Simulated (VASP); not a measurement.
# Zn2SeS (P3m1) in VASP: single point with r2SCAN

Aim: the single point of Zn2SeS with r2SCAN.

Everything below comes from runs of VASP 6.6.1. Logs are shortened: lines on timing, memory, paths and dates and some standing lists are left out, and cuts for length are marked.

## 1. The cell of the first run

It takes space group P3m1 (No. 156, trigonal). The conventional cell has a = 3.950 Å, b = 3.950 Å, c = 12.933 Å, α = 90.00°, β = 90.00°, γ = 120.00°. Zn (site symmetry 3m) has 1 S at 2.35 Å and 3 Se at 2.45 Å within 3.1 Å. Zn (site symmetry 3m) has 3 S at 2.39 Å and 1 Se at 2.48 Å within 3.2 Å. Zn (site symmetry 3m) has 4 S at 2.37 to 2.40 Å within 3.1 Å. Zn (site symmetry 3m) has 4 Se at 2.45 to 2.48 Å within 3.2 Å. Within 3.2 Å of Se (site symmetry 3m) lie 4 Zn at 2.45 to 2.48 Å. Se (site symmetry 3m) has 4 Zn at 2.45 to 2.48 Å within 3.2 Å. S (site symmetry 3m) has 4 Zn at 2.35 to 2.40 Å within 3.1 Å. Within 3.1 Å of S (site symmetry 3m) lie 4 Zn at 2.37 to 2.39 Å.

## 2. Single point, r2SCAN

POSCAR

```
Zn2SeS
1.0
    3.9495058759     -0.0000000289      0.0000000000
   -1.9747529129      3.4203724353      0.0000000000
    0.0000000000      0.0000000000     12.9326383000
Zn Se S
4 2 2
Direct
    0.0000000000      0.0000000000      0.0107960000
    0.0000000000      0.0000000000      0.4895630000
    0.3333333333      0.6666666667      0.2500190000
    0.6666666667      0.3333333333      0.7502680000
    0.0000000000      0.0000000000      0.6814560000
    0.6666666667      0.3333333333      0.9418240000
    0.0000000000      0.0000000000      0.1928740000
    0.3333333333      0.6666666667      0.4332000000
```

INCAR.step1

```
SYSTEM = Zn2SeS
  PREC = Accurate
  ENCUT = 550
  ISMEAR = 0
  SIGMA = 0.02
  LREAL = .False.
  LASPH = .True.
  NELM = 120
  NBANDS = 46
  GGA = PE
  ALGO = Normal
  EDIFF = 1E-5
  LWAVE = .True.
  LCHARG = .False.
  GGA_COMPAT = .False.
```

INCAR.step2

```
SYSTEM = Zn2SeS
  PREC = Accurate
  ENCUT = 550
  EDIFF = 1E-6
  ISMEAR = 0
  SIGMA = 0.02
  LREAL = .False.
  LASPH = .True.
  NELM = 120
  ALGO = Normal
  ISIF = 2
  LWAVE = .False.
  LCHARG = .True.
  METAGGA = R2SCAN
  LMIXTAU = .True.
  LELF = .True.
  LVHAR = .True.
  NBANDS = 46
  ISTART = 1
  GGA_COMPAT = .False.
```

KPOINTS

```
regular mesh
0
Gamma
  12 12 2
  0 0 0
```

Potentials or basis: VASP PAW PBE potentials, release 64 (Zn, Se, S).

Run with:

```sh
cat potpaw_PBE.64/Zn/POTCAR potpaw_PBE.64/Se/POTCAR potpaw_PBE.64/S/POTCAR > POTCAR
cp INCAR.step1 INCAR
mpirun -np 1 vasp_std > vasp.out
cp INCAR.step2 INCAR
mpirun -np 1 vasp_std > vasp.out
```

OUTCAR:

```text
SYSTEM = Zn2SeS
   PREC = Accurate
   ENCUT = 550
   EDIFF = 1E-6
   ISMEAR = 0
   LREAL = .False.
   LASPH = .True.
   NELM = 120
   ISIF = 2
   METAGGA = R2SCAN
   ISTART = 1

 ion  position               nearest neighbor table
   1  0.000  0.000  0.011-   7 2.35   6 2.45   6 2.45   6 2.45
   2  0.000  0.000  0.490-   8 2.39   8 2.39   8 2.39   5 2.48
   3  0.333  0.667  0.250-   8 2.37   7 2.40   7 2.40   7 2.40
   4  0.667  0.333  0.750-   5 2.45   5 2.45   5 2.45   6 2.48
   5  0.000  0.000  0.681-   4 2.45   4 2.45   4 2.45   2 2.48
   6  0.667  0.333  0.942-   1 2.45   1 2.45   1 2.45   4 2.48
   7  0.000  0.000  0.193-   1 2.35   3 2.40   3 2.40   3 2.40
   8  0.333  0.667  0.433-   3 2.37   2 2.39   2 2.39   2 2.39

  LATTYP: Found a hexagonal cell.
 ALAT       =     3.9495058759
 C/A-ratio  =     3.2744952676

  Lattice vectors:

 A1 = (   3.9495058759,  -0.0000000289,   0.0000000000)
 A2 = (  -1.9747529129,   3.4203724353,   0.0000000000)
 A3 = (   0.0000000000,   0.0000000000,  12.9326383000)

Analysis of symmetry for initial positions (statically):
=====================================================================
 Subroutine PRICEL returns:
 Original cell was already a primitive cell.

 Routine SETGRP: Setting up the symmetry group for a
 hexagonal supercell.

 Subroutine GETGRP returns: Found  6 space group operations
 (whereof  6 operations were pure point group operations)
 out of a pool of 24 trial point group operations.

The static configuration has the point symmetry C_3v.

Analysis of symmetry for dynamics (positions and initial velocities):
=====================================================================
 Subroutine PRICEL returns:
 Original cell was already a primitive cell.

 Routine SETGRP: Setting up the symmetry group for a
 hexagonal supercell.

 Subroutine GETGRP returns: Found  6 space group operations
 (whereof  6 operations were pure point group operations)
 out of a pool of 24 trial point group operations.

The dynamic configuration has the point symmetry C_3v.

 Subroutine INISYM returns: Found  6 space group operations
 (whereof  6 operations are pure point group operations),
 and found     1 'primitive' translations

----------------------------------------------------------------------------------------

                                     Primitive cell

  volume of cell :     174.7042

  direct lattice vectors                    reciprocal lattice vectors
     3.949505876 -0.000000029  0.000000000     0.253196232  0.146182910  0.000000000
    -1.974752913  3.420372435  0.000000000     0.000000002  0.292365824  0.000000000
     0.000000000  0.000000000 12.932638300     0.000000000  0.000000000  0.077323743

  length of vectors
     3.949505876  3.949505876 12.932638300     0.292365824  0.292365824  0.077323743

  position of ions in fractional coordinates (direct lattice)
     0.000000000  0.000000000  0.010796000
     0.000000000  0.000000000  0.489563000
     0.333333333  0.666666667  0.250019000
     0.666666667  0.333333333  0.750268000
     0.000000000  0.000000000  0.681456000
     0.666666667  0.333333333  0.941824000
     0.000000000  0.000000000  0.192874000
     0.333333333  0.666666667  0.433200000

  ion indices of the primitive-cell ions
   primitive index   ion index
                 1           1
                 2           2
                 3           3
                 4           4
                 5           5
                 6           6
                 7           7
                 8           8

----------------------------------------------------------------------------------------

 KPOINTS: regular mesh

Automatic generation of k-mesh.
 Grid dimensions read from file:
 generate k-points for:   12   12    2

 Generating k-lattice:

  Cartesian coordinates                     Fractional coordinates (reciprocal lattice)
     0.021099686  0.012181909  0.000000000     0.083333333  0.000000000  0.000000000
     0.000000000  0.024363819  0.000000000    -0.000000000  0.083333333  0.000000000
     0.000000000  0.000000000  0.038661871     0.000000000  0.000000000  0.500000000

  Length of vectors
     0.024363819  0.024363819  0.038661871

  Shift w.r.t. Gamma in fractional coordinates (k-lattice)
     0.000000000  0.000000000  0.000000000

 Subroutine IBZKPT returns following result:
 ===========================================

 Found     38 irreducible k-points:

 Following reciprocal coordinates:
            Coordinates               Weight
  0.000000  0.000000  0.000000      1.000000
  0.083333  0.000000  0.000000      6.000000
  0.166667  0.000000  0.000000      6.000000
  0.250000  0.000000  0.000000      6.000000
  0.333333 -0.000000  0.000000      6.000000
  0.416667  0.000000  0.000000      6.000000
[... 16 lines left out ...]
  0.250000  0.000000  0.500000      6.000000
  0.333333 -0.000000  0.500000      6.000000
 [... further k-points ...]
   k-points           NKPTS =     38   k-points in BZ     NKDIM =     38   number of bands    NBANDS=     46
   number of dos      NEDOS =    301   number of ions     NIONS =      8
   total plane-waves  NPLWV =  90000
   dimension x,y,z NGX =    30 NGY =   30 NGZ =  100
   dimension x,y,z NGXF=    60 NGYF=   60 NGZF=  200
   ions per type =               4   2   2
   NGX,Y,Z   is equivalent  to a cutoff of  12.63, 12.63, 12.85 a.u.
   NGXF,Y,Z  is equivalent  to a cutoff of  25.26, 25.26, 25.71 a.u.
 SYSTEM =  Zn2SeS
   PREC   = accura    normal or accurate (medium, high low for compatibility)
   ISTART =      1    job   : 0-new  1-cont  2-samecut
   ICHARG =      0    charge: 1-file 2-atom 10-const
   ISPIN  =      1    spin polarized calculation?
   LNONCOLLINEAR =      F non collinear calculations
   LSORBIT =      F    spin-orbit coupling
   LASPH  =      T    aspherical Exc in radial PAW
   ENCUT  =  550.0 eV  40.42 Ry    6.36 a.u.   7.55  7.55 24.73*2*pi/ulx,y,z
   NELM   =    120;   NELMIN=  2; NELMDL=  0     # of ELM steps
   EDIFF  = 0.1E-05   stopping-criterion for ELM
   LREAL  =      F    real-space projection
   EDIFFG = 0.1E-04   stopping-criterion for IOM
   NSW    =      0    number of steps for IOM
   IBRION =     -1    ionic relax: 0-MD 1-quasi-New 2-CG
   NFREE  =      0    steps in history (QN), initial steepest desc. (CG)
   ISIF   =      2    stress and relaxation
   ISYM   =      2    0-nonsym 1-usesym 2-fastsym
   POTIM  = 0.5000    time-step for ionic-motion
   TEBEG  =    0.0;   TEEND  =   0.0 temperature during run
   PSTRESS=    0.0 pullay stress
   NELECT =      72.0000    total number of electrons
   NUPDOWN=      -1.0000    fix difference up-down
   EMIN   =  10.00;   EMAX   =-10.00  energy-range for DOS
   EFERMI =   0.00;   METHOD = LEGACY
   ISMEAR =     0;   SIGMA  =   0.02  broadening in eV -4-tet -1-fermi 0-gaus
   EFERMI_NEDOS =   21; number of points for ismear=-14 and -15
   IALGO  =     38    algorithm
   IMIX   =      4    mixing-type and parameters
     AMIX     =   0.40;   BMIX     =  1.00
     AMIX_MAG =   1.60;   BMIX_MAG =  1.00
  volume/ion in A,a.u.               =      21.84       147.37
  Fermi-wavevector in a.u.,A,eV,Ry     =   1.218292  2.302237 20.194234  1.484234
  Thomas-Fermi vector in A             =   2.353583
   LORBIT       =      0    0 simple, 1 ext, 2 COOP (PROOUT), +10 PAW based schemes
   METAGGA = R2SCAN    functional components
   LHFCALC =     F    Hartree Fock is set to
   AEXX    =    0.0000 exact exchange contribution
   IVDW    =     0    specifies the selected vdW correction
   LEPSILON=     F    determine dielectric tensor
   LRPA    =     F    only Hartree local field effects (RPA)
 non-spin polarized calculation
 Gauss-broadening in eV      SIGMA  =   0.02
  energy-cutoff  :      550.00
  volume of cell :      174.70
 maximum number of plane-waves:      5147
   NGX = 15   NGY = 15   NGZ = 49

 number of electron      71.9999938 magnetization

 Free energy of the ion-electron system (eV)
  ---------------------------------------------------
  ext. energy  EPLUGINS =         0.00000000
  ---------------------------------------------------
  free energy    TOTEN  =       -87.39860317 eV

  energy without entropy =      -87.39860317  energy(sigma->0) =      -87.39860317

 E-fermi :   1.6244     XC(G=0):  -9.9509

 val. band max:        1.5370430250   @ k =   0.0000   0.0000   0.0000
 cond. band min:       3.4248645066   @ k =   0.0000   0.0000   0.0000
 fundamental gap:      1.8878214816
 Fermi energy:         1.6243635871

 k-point     1 :       0.0000    0.0000    0.0000
  band No.  band energies     occupation
      1     -12.2153      2.00000
      2     -11.8215      2.00000
      3     -11.8104      2.00000
      4     -11.3719      2.00000
      5      -5.2665      2.00000
      6      -5.2665      2.00000
[... 38 lines left out ...]
     45       8.2251      0.00000
     46       8.3910      0.00000

 k-point     2 :       0.0833    0.0000    0.0000
  band No.  band energies     occupation
      1     -12.1734      2.00000
      2     -11.7866      2.00000
      3     -11.7747      2.00000
      4     -11.3477      2.00000
      5      -5.2670      2.00000
      6      -5.2566      2.00000
[... 38 lines left out ...]
     45       8.1353      0.00000
     46       8.4179      0.00000

 k-point     3 :       0.1667    0.0000    0.0000
  band No.  band energies     occupation
      1     -12.0538      2.00000
      2     -11.6889      2.00000
      3     -11.6741      2.00000
      4     -11.2820      2.00000
      5      -5.2636      2.00000
      6      -5.2321      2.00000
[... 1018 lines left out ...]
     45       8.7945      0.00000
     46       8.8801      0.00000

 k-point    24 :       0.3333   -0.0000    0.5000
  band No.  band energies     occupation
      1     -11.6468      2.00000
      2     -11.5185      2.00000
      3     -11.2389      2.00000
      4     -11.1620      2.00000
      5      -5.2419      2.00000
      6      -5.1836      2.00000
[... 38 lines left out ...]
     45       8.9637      0.00000
     46       9.0089      0.00000

 [... further k-points ...]

------------------------ aborting loop because EDIFF is reached ----------------------------------------

  FORCE on cell =-STRESS in cart. coord.  units (eV):
  Direction    XX          YY          ZZ          XY          YZ          ZX
  --------------------------------------------------------------------------------------
  -------------------------------------------------------------------------------------
  Total       -2.3763360     -2.3763360     -2.3865993     -0.0000000     -0.0000000      0.0000000
  in kB      -21.7929052    -21.7929052    -21.8870284     -0.0000000     -0.0000000      0.0000000
  external PRESSURE =     -21.8242796 kB  Pullay stress =       0.0000000 kB

 VOLUME and BASIS-vectors are now :
 -----------------------------------------------------------------------------
  energy-cutoff  :      550.00
  volume of cell :      174.70
      direct lattice vectors                 reciprocal lattice vectors
     3.949505876 -0.000000029  0.000000000     0.253196232  0.146182910  0.000000000
    -1.974752913  3.420372435  0.000000000     0.000000002  0.292365824  0.000000000
     0.000000000  0.000000000 12.932638300     0.000000000  0.000000000  0.077323743

 POSITION                                       TOTAL-FORCE (eV/Angst)
 -----------------------------------------------------------------------------------
      0.00000      0.00000      0.13962        -0.000000      0.000000     -0.013656
      0.00000      0.00000      6.33134        -0.000000      0.000000      0.019585
      0.00000      2.28025      3.23341         0.000000     -0.000000      0.033135
      1.97475      1.14012      9.70294         0.000000     -0.000000     -0.018334
      0.00000      0.00000      8.81302        -0.000000      0.000000      0.020330
      1.97475      1.14012     12.18027        -0.000000      0.000000      0.016611
      0.00000      0.00000      2.49437        -0.000000     -0.000000     -0.028329
      0.00000      2.28025      5.60242         0.000000      0.000000     -0.029342
 -----------------------------------------------------------------------------------
    total drift:                               -0.000000     -0.000000      0.047447

  FREE ENERGIE OF THE ION-ELECTRON SYSTEM (eV)
  ---------------------------------------------------
  free  energy   TOTEN  =       -87.3986031730 eV

  energy  without entropy=      -87.3986031730  energy(sigma->0) =      -87.39860317
```

Run time: 23 min. Hardware: 1 thread of Intel Xeon Platinum 8488C (Sapphire Rapids), shared host; peak memory 0.5 GiB.

Results:

| Quantity | Value |
| --- | --- |
| Free energy | -87.3986 eV |
| Pressure | -2.2 GPa |
| Largest force | 0.033 eV/Å |
| Band gap on the k mesh | 1.89 eV, direct |

Forces in eV/Å, atoms in the order of the input:
```
Zn   0.000  0.000 -0.014
Zn   0.000  0.000  0.020
Zn   0.000  0.000  0.033
Zn   0.000  0.000 -0.018
Se   0.000  0.000  0.020
Se   0.000  0.000  0.017
S    0.000  0.000 -0.028
S    0.000  0.000 -0.029
```

Levels at points of the mesh, in eV from the valence-band top:
```
           k point  band 33  band 34  band 35  band 36  band 37  band 38  band 39  band 40
(0.00, 0.00, 0.00)    -0.43    -0.31     0.00     0.00     1.89     2.81     3.46     3.51
(0.50, 0.00, 0.00)    -1.79    -1.62    -1.30    -0.95     3.14     3.23     3.64     4.23
(0.00, 0.00, 0.50)    -0.38    -0.38    -0.03    -0.03     2.70     2.71     3.12     3.43
(0.50, 0.00, 0.50)    -1.81    -1.61    -1.42    -1.04     3.43     3.66     3.81     3.98
```

Caveat: the PAW data sets were made with another functional, which shifts forces and pressure a little.
